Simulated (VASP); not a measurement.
VASP runs on NaBi (space group P4/mmm) share one base input (PBEsol GGA, plane waves, VASP's PBE PAW potentials (set 64)) and change the settings named in each case.

INCAR:
```
LWAVE  =  .FALSE.
LASPH  =  .TRUE.   ! aspherical one-centre terms
LREAL  =  .FALSE.   ! projection in real space or not
LCHARG  =  .FALSE.
ISIF  =  2   ! forces and stress, cell fixed
LMAXMIX  =  4   ! l cut-off of mixed one-centre charges
SIGMA  =  0.1
ENCUT  =  300   ! plane-wave cut-off (eV)
ALGO  =  Normal
NELM  =  100
EDIFF  =  1E-6   ! SCF stop (eV)
SYSTEM  =  NaBi
PREC  =  Accurate
GGA  =  PS   ! PBEsol
ISMEAR  =  -1
```

**KPOINTS**
```
kpoints
0
Gamma
 10 10 7
0 0 0
```

File POSCAR:
```
NaBi
1
    3.4052000000     0.0000000000     0.0000000000
    0.0000000000     3.4052000000     0.0000000000
    0.0000000000     0.0000000000     4.8671400000
Na Bi
1 1
Direct
  0.5000000000   0.5000000000   0.5000000000
  0.0000000000   0.0000000000   0.0000000000
```

POTCAR, in this order: Na_pv Bi_d (PBE.64 set). Program: vasp_std.

| change | E(σ→0) (eV/atom) | pressure (GPa) | −TS (eV) |
|---|---|---|---|
| base run | -3.1671 | -0.66 | -0.0269 |
| GGA removed, POTCAR Na_pv Bi_d (LDA.64 set) | -3.3434 | -2.03 | -0.0269 |
| GGA_COMPAT = .FALSE., LNONCOLLINEAR = .TRUE., LSORBIT = .TRUE., MAGMOM = 0.0 0.0 0.0 0.0 0.0 0.0, program vasp_ncl | -3.5828 | -0.14 | -0.0239 |
| KPOINTS 5×5×3 Γ-centred mesh | -3.0685 | -0.01 | -0.0465 |
 Energies of different potentials or functionals have different zeros. At this cut-off the stress carries a Pulay error, which pulls relaxed volumes low.

The structure comes from a computed database's NaBi entry (P4/mmm); how it stands against other phases isn't given here. The cell was not relaxed at this level, and it may have been scaled.
